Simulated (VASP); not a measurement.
Computed with LDA (Ceperley-Alder, Perdew-Zunger), VASP's LDA PAW potentials (set 64) (plane waves; VASP 6.6.1).

Input for VASP

### INCAR
```
# general
SYSTEM   =  TlCl
PREC     =  Accurate
ENCUT    =  400
LREAL    =  .False.
LASPH    =  .True.
NBANDS   =  42

# electronic loop
EDIFF    =  1E-7
NELM     =  100   # most electronic steps
ALGO     =  Normal
LMAXMIX  =  4   # l cut-off of mixed one-centre charges

# smearing
ISMEAR   =  0
SIGMA    =  0.01   # width (eV)

# output
LWAVE    =  .False.
LCHARG   =  .False.
NEDOS    =  1001

# other
LOPTICS  =  .True.
CSHIFT   =  0.1
```

### KPOINTS
```
K-points
0
G
13 13 13
0 0 0
```

### POSCAR
```
TlCl
7.3906550
  0.4999999666   0.0000000000   0.0000000000
  0.0000000000   0.4999999666   0.0000000000
  0.0000000000   0.0000000000   0.4999999666
Tl Cl
1 1
direct
  0.0000000000   0.0000000000   0.0000000000
  0.5000000000   0.5000000000   0.5000000000
```

POTCAR, in this order: Tl_d Cl (LDA.64 set). Program: vasp_std.

The run wrote:

OSZICAR:
```
       N       E                     dE             d eps       ncg     rms          rms(c)
DAV:   1     0.125910763054E+03    0.12591E+03   -0.67303E+03  7176   0.344E+02
DAV:   2    -0.169954942265E+01   -0.12761E+03   -0.11890E+03  8562   0.136E+02
DAV:   3    -0.727315129851E+01   -0.55736E+01   -0.55246E+01  8660   0.253E+01
DAV:   4    -0.730002032823E+01   -0.26869E-01   -0.26863E-01  8214   0.185E+00
DAV:   5    -0.730028159494E+01   -0.26127E-03   -0.26126E-03  8488   0.178E-01    0.401E+00
DAV:   6    -0.703263481761E+01    0.26765E+00   -0.23404E-01  8432   0.162E+00    0.260E+00
DAV:   7    -0.701135355966E+01    0.21281E-01   -0.36347E-02  8726   0.542E-01    0.139E+00
DAV:   8    -0.700693964264E+01    0.44139E-02   -0.55897E-03  8342   0.243E-01    0.189E-01
DAV:   9    -0.700680812113E+01    0.13152E-03   -0.28869E-04  8486   0.484E-02    0.947E-02
DAV:  10    -0.700681915288E+01   -0.11032E-04   -0.38193E-05  8680   0.163E-02    0.116E-02
DAV:  11    -0.700681824542E+01    0.90746E-06   -0.42428E-06  9034   0.618E-03    0.151E-02
DAV:  12    -0.700681799309E+01    0.25233E-06   -0.66497E-07  8262   0.248E-03    0.345E-03
DAV:  13    -0.700681799144E+01    0.16551E-08   -0.40281E-08  4922   0.549E-04
   1 F= -.70068180E+01 E0= -.70068180E+01  d E =-.392763E-11
 imaginary and real dielectric function
```

**OUTCAR**
```
------------------------ aborting loop because EDIFF is reached ----------------------------------------
  FORCE on cell =-STRESS in cart. coord.  units (eV):
  Direction    XX          YY          ZZ          XY          YZ          ZX
  --------------------------------------------------------------------------------------
  Total       -0.0189852     -0.0189852     -0.0189852     -0.0000000      0.0000000     -0.0000000
  in kB       -0.6027904     -0.6027904     -0.6027904     -0.0000000      0.0000000     -0.0000000
  external PRESSURE =      -0.6027904 kB  Pullay stress =       0.0000000 kB
  volume of cell :       50.46
      direct lattice vectors                 reciprocal lattice vectors
     3.695327253  0.000000000  0.000000000     0.270612027  0.000000000  0.000000000
     0.000000000  3.695327253  0.000000000     0.000000000  0.270612027  0.000000000
     0.000000000  0.000000000  3.695327253     0.000000000  0.000000000  0.270612027
  FREE ENERGIE OF THE ION-ELECTRON SYSTEM (eV)
  ---------------------------------------------------
  free  energy   TOTEN  =        -7.0068179914 eV

  energy  without entropy=       -7.0068179914  energy(sigma->0) =       -7.00681799

 plasma frequency squared (from intraband transitions) (eV^2)
  --------------------------------------------------------------------------------------
       0.000      -0.000      -0.000
      -0.000       0.000       0.000
      -0.000       0.000       0.000

 plasma frequency squared (from interband transitions, int dw w eps(2)(w)) (eV^2)
  --------------------------------------------------------------------------------------
     472.339       0.000      -0.000       0.000       0.000       0.000
      -0.000      -0.000     472.339       0.000      -0.000      -0.000
       0.000      -0.000      -0.000       0.000     472.339       0.000
```
(Selected blocks of OUTCAR.)

The compound is TlCl in the CsCl type structure. It was relaxed first, which changed the volume by -11 %.
